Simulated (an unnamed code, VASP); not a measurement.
**ZrC (ZrC strained to the junction's net) in two plane-wave programs**

Aim: how closely do two programs agree when they are given the same cell, functional and k mesh? The cell is generated by rule, not measured, and may not be a known phase. The structure shown is the end of the unnamed-code relaxation below.

Calculated with the unnamed code; plane waves, with VASP 6.6.1 beside it; PBE with D3(BJ).

## 1. The starting structure

The structure is trigonal, space group R-3m (No. 166). Conventional cell: a = 3.330 Å, b = 3.330 Å, c = 8.058 Å, α = 90.00°, β = 90.00°, γ = 120.00°. Nearest to Zr lie 6 C at 2.35 Å. Nearest to C lie 6 Zr at 2.35 Å. Farther neighbours are not listed.

## 2. The unnamed code: relaxation, PBE with D3(BJ)

The unnamed code runs on its default PAW (the set named soft_2) files.

This run makes the geometry at which the two programs are then compared.

The input, input.yaml:

```yaml
crystal:
  lattice:
    - [3.33, 0.0, 0.0]
    - [-1.665, 2.8838645946, 0.0]
    - [0.0, 0.0, 8.1587702258]
  atoms:
    - { symbol: Zr, position: [0.0, 0.0, 0.0] }
    - { symbol: C, position: [0.3333333333, 0.6666666667, 0.1666666667] }
    - { symbol: Zr, position: [0.6666666667, 0.3333333333, 0.3333333333] }
    - { symbol: C, position: [0.0, 0.0, 0.5] }
    - { symbol: Zr, position: [0.3333333333, 0.6666666667, 0.6666666667] }
    - { symbol: C, position: [0.6666666667, 0.3333333333, 0.8333333333] }
kpoints:
  mp_grid: { grid: [12, 12, 4] }
scf:
  occupations: { method: fermi_dirac, width: 0.1 }
  max_iter: 150
hamiltonian:
  xc: pbe
  dispersion: d3bj
relax:
  f_tol: 0.01
  max_steps: 40
  cell: { fix: [a, b, angles] }
```

Run with:

```sh
dft run input.yaml --threads 4 --pin off --max-ram 10240MiB --backend cpu --events-out ev --progress --plain --runs-dir out
```

Numbers of over 12 decimals in the logs are rounded to 6 here.

The log of the run:

```text
Engine: dft, aarch64-unknown-linux-gnu
Pseudopotentials: kind: paw
Pseudopotential: Zr, paw, valence charge 12, recommended cutoff 420 eV (normal), Zr.paw
Pseudopotential: C, paw, valence charge 4, recommended cutoff 420 eV (normal), C.paw
Functional definition: PBE
  parameter kappa = 0.804
  parameter beta = 0.066725
  exchange = pbe_x(kappa = kappa, mu = beta*pi^2/3)
  correlation = pbe_c(beta = beta)
Crystal: 6 atoms, lattice volume = 78.351 Å³
Basis set: ecut = 420 eV, 1563 PW (Γ), exchange–correlation on 48×48×120 points (8 copies of the dense FFT grid, shifted against one another)
Bands: 30, of which v1, the nominal top of the filled ones, is band 24 counted from 1 (23 counted from 0)
Symmetry: 36 space group operations
Space group: R-3m (ITA 166), of the structure as read, at distance tolerance 4.3e-5 Å
k-points: 69 of 576
Non-local potential: Zr, projectors of the file, l = 0: 3, l = 1: 2, l = 2: 2, l = 3: 2
Non-local potential: C, projectors of the file, l = 0: 2, l = 1: 2, l = 2: 1
PAW form: soft (Blöchl's): semilocal exchange-correlation on the pseudo side does not see the compensation charge
PAW one-centre angular grid: Zr, 590 points (default); XC on 64 Gauss nodes
PAW one-centre angular grid: C, 110 points (default); XC on 64 Gauss nodes
Initial density: superposition of atomic densities (neutral atoms: chi_scale 0, normalization atom), corrected by the library's trained network
Initial wavefunctions: pseudopotential atomic-orbital guess
Functional: x = pbe(κ = 0.804, μ = 0.219515), c = pbe(β = 0.066725)
SCF iter   1: F=—  HF=-13311.887617 eV  |F-HF|=—  |Δ(HF+E_count)|=         —  Δρ=1.38e-3  dr2=1.43e-3  ethr=1.77e-3  ⟨swp⟩=4.2  Hψ=8009  notcnv=0
preconditioner: auto → Kerker (q_TF=auto, 2.514 Å⁻¹)  [metal: Δε(μ)=0.090 eV  Ē_g=16.613 eV  σ=0.100 eV  W_gap=0.22  n_scr=24 (ndim 8)  ℏωp=27.2 eV  f_vac=0.000  D(μ)=0.91/eV (n_scr^D=2)]
SCF iter   2: F=—  HF=-13311.885825 eV  |F-HF|=—  |Δ(HF+E_count)|=   1.79e-3  Δρ=5.48e-4  dr2=8.00e-5  ethr=2.99e-6  ⟨swp⟩=2.0  Hψ=4199  notcnv=0
SCF iter   3: F=—  HF=-13311.885894 eV  |F-HF|=—  |Δ(HF+E_count)|=   6.84e-5  Δρ=2.47e-4  dr2=1.41e-5  ethr=1.67e-7  ⟨swp⟩=2.0  Hψ=2618  notcnv=0
SCF iter   4: F=—  HF=-13311.885909 eV  |F-HF|=—  |Δ(HF+E_count)|=   1.52e-5  Δρ=2.69e-5  dr2=4.22e-7  ethr=2.93e-8  ⟨swp⟩=2.9  Hψ=3640  notcnv=0
iter 5 did not close the SCF: its close was put off for the readings that it lacked (scf_convergence_deferred on its scf_iter line)
SCF iter   5: F=-13311.885909 eV  HF=-13311.885909 eV  |F-HF|=8.00e-9  |Δ(HF+E_count)|=   1.74e-8  Δρ=9.15e-6  dr2=4.35e-8  ethr=8.80e-10  ⟨swp⟩=2.3  Hψ=3171  notcnv=0
SCF iter   6: F=-13311.885909 eV  HF=-13311.885909 eV  |F-HF|=3.07e-10  |Δ(HF+E_count)|=   1.52e-8  Δρ=1.54e-6  dr2=7.87e-10  ethr=9.06e-11  ⟨swp⟩=2.0  Hψ=6627  notcnv=0
SCF 1 converged in 6 iterations: F = -13311.885909 eV  dr2 = 7.87e-10
  greatest PAW one-centre occupation: 0.996 electrons in one spin orbital (limit 2), on the Zr atom at site 4 (counted from 0), in its partial waves of l = 0
relax step   1: F+E_penalty+E_count = -13311.88590896 eV  Δ(F+E_penalty+E_count) = +0.000e0 eV  max|allowed force component| = 3.297e-26 eV/Å  Δτ_max = 0.0000 Å  P = -5.193 GPa  Ω = 78.351 Å³  fix = [a, b, alpha, beta, gamma]  reactions: a -5.171, b -5.171 GPa  (6 SCF iters, dr2 threshold 1.00e-7 eV, accepted)
[...]
relax step   2: F+E_penalty+E_count = -13311.85905624 eV  Δ(F+E_penalty+E_count) = +2.685e-2 eV  max|allowed force component| = 3.806e-26 eV/Å  Δτ_max = 0.0000 Å  P = +2.455 GPa  Ω = 75.763 Å³  energy of the carried Pulay correction = +3.254e-3 eV  fix = [a, b, alpha, beta, gamma]  (5 SCF iters, dr2 threshold 6.00e-7 eV, rejected (line search))
[...]
relax step   3: F+E_penalty+E_count = -13311.90292679 eV  Δ(F+E_penalty+E_count) = -1.702e-2 eV  max|allowed force component| = 2.387e-28 eV/Å  Δτ_max = 0.0000 Å  P = -2.554 GPa  Ω = 77.410 Å³  energy of the carried Pulay correction = +1.171e-3 eV  fix = [a, b, alpha, beta, gamma]  reactions: a -3.763, b -3.763 GPa  (7 SCF iters, accepted)
[...]
relax step   4: F+E_penalty+E_count = -13311.90296819 eV  Δ(F+E_penalty+E_count) = -4.140e-5 eV  max|allowed force component| = 5.494e-27 eV/Å  Δτ_max = 0.0000 Å  P = -2.482 GPa  Ω = 77.385 Å³  energy of the carried Pulay correction = +1.202e-3 eV  fix = [a, b, alpha, beta, gamma]  reactions: a -3.724, b -3.724 GPa  (3 SCF iters, dr2 threshold 4.54e-8 eV, accepted)
[...]
relax step   5: F+E_penalty+E_count = -13311.90186675 eV  Δ(F+E_penalty+E_count) = +1.101e-3 eV  max|allowed force component| = 7.657e-28 eV/Å  Δτ_max = 0.0000 Å  P = -2.503 GPa  Ω = 77.385 Å³  fix = [a, b, alpha, beta, gamma]  reactions: a -3.736, b -3.736 GPa  stress off target by 3.63e-2 GPa on what of the cell is left free  SCF on the basis re-selected at this cell (its energy is not comparable with the rows above)  (5 SCF iters)
basis re-selected at this cell: Δ(F+E_penalty+E_count) = +1.101e-3 eV, ΔP = -0.021 GPa vs the last step (what re-selecting the basis moved, of the pressure what is left beyond the Pulay correction that the steps carried, after the strain that the cell walked since its last selection, with what the two solves' SCF thresholds leave and, on support functions, any second-order correction that the steps lacked; it is no measure of the basis error at this ecutwfc). The dense FFT grid was sized anew with the basis: this SCF ran on 24×24×54 points, the steps before it on 24×24×60, so part of this shift can come from that change (see relax.cell in the input reference). [rest of the remark cut]
SCF converged after 5 iterations
Free energy (F): -13311.901867 eV
Harris-Foulkes:  -13311.901867 eV  (|F-HF|=3.64e-12)
Internal energy: -13311.870717 eV  (E = F + TS)
E sigma→0 (E₀):  -13311.886292 eV
Entropy (-TS):   -0.031150 eV (-5.192 meV/atom)
Fermi energy:    14.993415 eV
--- Per-component energies (eV) ---
  E_band       = -140.687742
  E_kinetic    = 1269.104605
  E_local      = -1774.213938  (includes V_loc(G=0)·N_el)
  E_nonlocal   = 313.343873
  E_hartree    = 533.217419
  E_xc         = -634.780208
  E_vxc        = -758.973867  (∫ρ·V_xc dr)
  E_paw        = -9156.116185  (= ΣΔE_a)
  E_vpaw       = -256.383323  (= ΣTr[D̂ρ^β])
  E_aug_tail   = 0.000099  (compensation charges beyond the density's cutoff)
  E_ewald      = -3860.011192
  E_disp       = -2.415190  (pairwise vdW)
  E_smearing   = -0.031150  (= −TS)
  E_closure    = 0.000000  (closes the sum)
  Σ components = -13311.901867   (vs F -13311.901867, Δ=0.00e0)
--- Forces (eV/Å), atoms counted from 1 ---
  atom   1  Zr     0.00000000     0.00000000     0.00000000
  atom   2  C      0.00000000    -0.00000000     0.00000000
  atom   3  Zr     0.00000000     0.00000000     0.00000000
  atom   4  C     -0.00000000     0.00000000     0.00000000
  atom   5  Zr     0.00000000     0.00000000     0.00000000
  atom   6  C      0.00000000     0.00000000    -0.00000000
  max |Σ_I F_I| component: 9.90e-28 eV/Å
--- Stress (GPa, compression-positive) ---
       -3.736291       0.000000       0.000000
        0.000000      -3.736291       0.000000
       -0.000000       0.000000      -0.036326
  P = ⅓ Tr σ = -2.5030 GPa (-25.030 kbar)
--- Relaxed structure (4 steps of the walk, 3 accepted, 1 SCFs on fresh bases) ---
  F+E_penalty+E_count = -13311.90186675 eV   max|allowed force component| = 7.657e-28 eV/Å   (the final SCF, on the basis selected at the relaxed cell)
  cell:  # Å, volume = 77.3849 Å³
    - [3.330000, 0, 0]
    - [-1.665000, 2.883865, 0]
    - [0, 0, 8.058184]
  atoms:
    - { symbol: Zr, position: [0, 0, 0] }
    - { symbol: C, position: [0.333333, 0.666667, 0.166667] }
    - { symbol: Zr, position: [0.666667, 0.333333, 0.333333] }
    - { symbol: C, position: [0, 0, 0.5] }
    - { symbol: Zr, position: [0.333333, 0.666667, 0.666667] }
    - { symbol: C, position: [0.666667, 0.333333, 0.833333] }
```

It took 11 s on 4 threads of Arm Neoverse V1, shared host; peak memory 0.55 GiB.

Reading the cycles: dr2 is the Hartree energy of the density residual (eV), the measure of convergence; HF is the Harris–Foulkes estimate of the energy, which meets the free energy F at convergence.

## 3. VASP: single point, PBE with D3(BJ)

The same cell, functional, mesh and smearing now go to VASP, with its own data sets.

Lines of VASP's logs that name or quote its potential files are left out.

The input, INCAR:

```
SYSTEM = ZrC
PREC = Accurate
ENCUT = 600
EDIFF = 1E-06
NELM = 120
ISMEAR = -1
SIGMA = 0.1
LREAL = .FALSE.
ALGO = Normal
GGA = PE
IVDW = 12
NBANDS = 30
LASPH = .TRUE.
LORBIT = 11
LWAVE = .FALSE.
LCHARG = .FALSE.
ISIF = 2
GGA_COMPAT = .FALSE.
KPAR = 2
```

The input, POSCAR:

```
ZrC
1.0
    3.3300000000      0.0000000000      0.0000000000
   -1.6650000000      2.8838645946      0.0000000000
    0.0000000000      0.0000000000      8.0581839260
Zr C
3 3
Direct
    0.0000000000      0.0000000000      0.0000000000
    0.6666666667      0.3333333333      0.3333333333
    0.3333333333      0.6666666667      0.6666666667
    0.3333333333      0.6666666667      0.1666666667
    0.0000000000      0.0000000000      0.5000000000
    0.6666666667      0.3333333333      0.8333333333
```

The input, KPOINTS:

```
Automatic mesh
0
Gamma
12 12 4
0 0 0
```

The projector-augmented-wave data sets are Zr_sv and C (PBE family, release 64).

Run with:

```sh
mpirun -np 2 vasp_std
```

The log of the run:

```text
[banner, memory and clock lines left out]
running    2 mpi-ranks, on    1 nodes
 distrk:  each k-point on    1 cores,    2 groups
 distr:  one band on    1 cores,    1 groups

 POSCAR found type information on POSCAR ZrC
 POSCAR found :  2 types and       6 ions
 LDA part: xc-table for (Slater+PW92), standard interpolation
 POSCAR, INCAR and KPOINTS ok, starting setup
 FFT: planning ... GRIDC
 FFT: planning ... GRID_SOFT
 FFT: planning ... GRID
 WAVECAR not read
 entering main loop
       N       E                     dE             d eps       ncg     rms          rms(c)
DAV:   1     0.472600875655E+03    0.47260E+03   -0.28267E+04  4140   0.181E+03
DAV:   2    -0.249229563294E+02   -0.49752E+03   -0.47838E+03  4822   0.464E+02
DAV:   3    -0.664711928992E+02   -0.41548E+02   -0.40057E+02  6852   0.108E+02
DAV:   4    -0.686904734154E+02   -0.22193E+01   -0.22164E+01  5988   0.225E+01
DAV:   5    -0.687529796731E+02   -0.62506E-01   -0.62500E-01  5878   0.369E+00    0.358E+01
DAV:   6    -0.585768812368E+02    0.10176E+02   -0.65479E+01  4728   0.341E+01    0.148E+01
DAV:   7    -0.583856601473E+02    0.19122E+00   -0.47236E+00  6212   0.931E+00    0.878E+00
DAV:   8    -0.583936763210E+02   -0.80162E-02   -0.31115E-01  5326   0.326E+00    0.884E-01
DAV:   9    -0.583860148701E+02    0.76615E-02   -0.10207E-01  5666   0.115E+00    0.554E-01
DAV:  10    -0.583859952537E+02    0.19616E-04   -0.10855E-02  5290   0.710E-01    0.209E-01
DAV:  11    -0.583860160190E+02   -0.20765E-04   -0.45815E-04  5994   0.139E-01    0.621E-02
DAV:  12    -0.583860009251E+02    0.15094E-04   -0.45628E-05  5024   0.540E-02    0.152E-02
DAV:  13    -0.583860029963E+02   -0.20712E-05   -0.75403E-06  5428   0.194E-02    0.135E-03
DAV:  14    -0.583860027773E+02    0.21897E-06   -0.22543E-07  3138   0.324E-03
   1 F= -.60800463E+02 E0= -.60784878E+02  d E =-.311700E-01
```

From OUTCAR (step 3):

```text
ion  position               nearest neighbor table
   1  0.000  0.000  0.000-   4 2.35   6 2.35   4 2.35   6 2.35   6 2.35   4 2.35   2 3.30   3 3.30
                             3 3.30   2 3.30   3 3.30   2 3.30
   2  0.667  0.333  0.333-   4 2.35   4 2.35   5 2.35   4 2.35   5 2.35   5 2.35   1 3.30   1 3.30
                             1 3.30   3 3.30   3 3.30   3 3.30
   3  0.333  0.667  0.667-   6 2.35   6 2.35   5 2.35   6 2.35   5 2.35   5 2.35   1 3.30   1 3.30
                             1 3.30   2 3.30   2 3.30   2 3.30
   4  0.333  0.667  0.167-   2 2.35   2 2.35   1 2.35   2 2.35   1 2.35   1 2.35
   5  0.000  0.000  0.500-   2 2.35   3 2.35   3 2.35   2 2.35   2 2.35   3 2.35
   6  0.667  0.333  0.833-   3 2.35   3 2.35   1 2.35   3 2.35   1 2.35   1 2.35

  LATTYP: Found a hexagonal cell.
 ALAT       =     3.3300000000
 C/A-ratio  =     2.4198750529

 Subroutine GETGRP returns: Found 12 space group operations
 (whereof 12 operations were pure point group operations)

The static configuration has the point symmetry D_3d.

 Found     69 irreducible k-points:

   k-points           NKPTS =     69   k-points in BZ     NKDIM =     69   number of bands    NBANDS=     30

   dimension x,y,z NGX =    28 NGY =   28 NGZ =   64
   dimension x,y,z NGXF=    56 NGYF=   56 NGZF=  128

   ENCUT  =  600.0 eV  44.10 Ry    6.64 a.u.   6.65  6.65 16.09*2*pi/ulx,y,z

   NELECT =      48.0000    total number of electrons

 k-points in reciprocal lattice and weights: Automatic mesh
   0.00000000  0.00000000  0.00000000       0.002
   0.08333333  0.00000000  0.00000000       0.010
   0.16666667  0.00000000  0.00000000       0.010
   0.25000000  0.00000000  0.00000000       0.010
   0.33333333  0.00000000  0.00000000       0.010
   0.41666667  0.00000000  0.00000000       0.010
   0.50000000  0.00000000  0.00000000       0.005
   0.08333333  0.08333333  0.00000000       0.010
   0.16666667  0.08333333  0.00000000       0.021
[...]
0.33333333  0.25000000  0.50000000       0.021
   0.33333333  0.33333333  0.50000000       0.003

 average (electrostatic) potential at core
       1 -73.1596       2 -73.1596       3 -73.1596       4 -43.9729       5 -43.9729
       6 -43.9729

 E-fermi :   9.7061

 k-point     1 :       0.0000    0.0000    0.0000
  band No.  band energies     occupation
    ...
     17       5.7643      2.00000
     18       7.2035      2.00000
     19       7.2035      2.00000
     20       7.2035      2.00000
     21       7.2035      2.00000
     22      10.5993      0.00026
     23      10.5993      0.00026
     24      10.6730      0.00013
     25      10.7300      0.00007
     26      10.7300      0.00007
    ...

 k-point     2 :       0.0833    0.0000    0.0000
  band No.  band energies     occupation
    ...
     18       7.0811      2.00000
     19       7.1613      2.00000
     20       7.4303      2.00000
     21       7.4663      2.00000
     22       9.5896      1.52451
     23       9.8933      0.26656
     24       9.9017      0.24791
     25      10.9248      0.00001
     26      11.2567      0.00000
     27      11.5039      0.00000
    ...

 k-point     3 :       0.1667    0.0000    0.0000
  band No.  band energies     occupation
    ...
     20       7.5243      2.00000
     21       7.8857      2.00000
     22       8.2621      2.00000
     23       8.9491      1.99897
     24       9.1237      1.99411
     25      11.0486      0.00000
     26      11.1787      0.00000
     27      11.8414      0.00000
     28      12.2024      0.00000
     29      12.6170      0.00000
    ...

 Edisp (eV)   -2.41446

  Total      -1.71627    -1.71627     0.06900     0.00000     0.00000     0.00000
  in kB     -35.53373   -35.53373     1.42861     0.00000     0.00000     0.00000
  external pressure =      -23.21 kB  Pullay stress =        0.00 kB

  energy-cutoff  :      600.00
  volume of cell :       77.38
      direct lattice vectors                 reciprocal lattice vectors
     3.330000000  0.000000000  0.000000000     0.300300300  0.173378459  0.000000000
    -1.665000000  2.883864595  0.000000000     0.000000000  0.346756918  0.000000000
     0.000000000  0.000000000  8.058183926     0.000000000  0.000000000  0.124097440

 POSITION                                       TOTAL-FORCE (eV/Angst)
 -----------------------------------------------------------------------------------
      0.00000      0.00000      0.00000        -0.000000      0.000000      0.000000
      1.66500      0.96129      2.68606        -0.000000     -0.000000      0.000000
     -0.00000      1.92258      5.37212        -0.000000      0.000000      0.000000
     -0.00000      1.92258      1.34303         0.000000      0.000000      0.000000
      0.00000      0.00000      4.02909         0.000000      0.000000      0.000000
      1.66500      0.96129      6.71515         0.000000      0.000000     -0.000000
 -----------------------------------------------------------------------------------
    total drift:                               -0.000000      0.000000      0.000000

  FREE ENERGIE OF THE ION-ELECTRON SYSTEM (eV)
  ---------------------------------------------------
  free  energy   TOTEN  =       -60.8004629602 eV

  energy  without entropy=      -60.7692929270  energy(sigma->0) =      -60.78487794

 total charge
# of ion       s       p       d       tot
------------------------------------------
    1        2.176   6.045   1.635   9.856
    2        2.176   6.045   1.635   9.856
    3        2.176   6.045   1.635   9.856
    4        0.885   1.479   0.000   2.364
    5        0.885   1.479   0.000   2.364
    6        0.885   1.479   0.000   2.364
--------------------------------------------------
tot          9.184  22.571   4.906  36.661

[... 3 further parts left out ...]
```

Dispersion corrections of this kind ignore metallic screening and tend to overbind metals.

## 4. Side by side

Known differences besides the potentials themselves: the cutoff is 420 eV in the unnamed code and 600 eV in VASP; the unnamed code's pressure holds a Pulay correction, VASP's none. Total energies have different zeros and are not compared.

The two programs side by side:

```csv
quantity,unnamed code,VASP,difference
pressure (GPa),-2.50,-2.32,-0.18
```

## 5. Summary of results

```json
{"difference in pressure (single point, PBE with D3(BJ))": "-0.18 GPa"}
```

**Reading.** The difference in pressure is -0.18 GPa (single point, PBE with D3(BJ)), within the 1 GPa picked in this series as the mark of a large difference. How closely two codes agree says nothing of how well the functional describes the real material.

[Lines on the potential files, build, host, timing and source positions are cut from VASP's logs without a mark.]

[Logs are printed without paths, hosts, clocks, repeated set-up lines and the standing remarks that a program may print on its own settings, such as how far it seeks lower states.]

[Hosts, paths, dates, database ids (printed as entryN), source tags and the programs' standing remarks are cut or masked in the printed files.]

[VASP runs that did not converge can be left out without a line of their own.]
